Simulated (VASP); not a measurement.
Consider the following.

```yaml
crystal:
  lattice:
    - [-1.43421, 1.43421, 1.49397]
    - [1.43421, -1.43421, 1.49397]
    - [1.43421, 1.43421, -1.49397]
  atoms:
    - { symbol: V, position: [0.00000, 0.00000, 0.00000] }
```

These are PBE GGA, VASP's PBE PAW potentials (set 64) (plane waves; VASP) values and carry that method's errors. Run with 480 eV cut-off, 16×16×16 Γ-centred mesh, first-order Methfessel-Paxton smearing of 0.10 eV, potentials V_sv.

Q: Estimate the energy per atom (σ→0), pressure, band gap (on the k-mesh) with the smallest direct gap where there is one.

A: 
```
Item                                                         Value
------------------------  ----------------------------------------
band gap (on the k-mesh)  none (metal, semimetal or under 0.01 eV)
energy per atom (σ→0)                               -8.913 eV/atom
pressure                                                 19.71 GPa
```

The compound is V in the bcc structure. This cell was strained or had an atom moved on purpose. The run is not spin-polarised, so no magnetic state was tried.
